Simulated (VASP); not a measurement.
Here is the system:

```yaml
crystal:
  lattice:
    - [3.84358, 0.00000, 0.00000]
    - [0.00000, 3.84358, 0.00000]
    - [0.00000, 0.00000, 3.84358]
  atoms:
    - { symbol: Cu, position: [0.00000, 0.50000, 0.50000] }
    - { symbol: Cu, position: [0.50000, 0.00000, 0.50000] }
    - { symbol: Cu, position: [0.50000, 0.50000, 0.00000] }
    - { symbol: Au, position: [0.00000, 0.00000, 0.00000] }
```

The numbers are results of vdW-DF2, VASP's PBE PAW potentials (set 64) (plane waves; VASP 6.6.1), not measurements. Settings: 520 eV cut-off, 8×8×8 Γ-centred mesh, first-order Methfessel-Paxton smearing of 0.10 eV, potentials Cu Au.

Give the stress tensor in GPa (positive for a compressed cell).

```
6.94  0.00  0.00
0.00  6.94  0.00
0.00  0.00  6.94
```
The pressure is its mean diagonal, 6.94 GPa.

The compound is Cu3Au in the L1_2 structure. This cell is one point of a volume scan, at 0.94 of the reference volume.
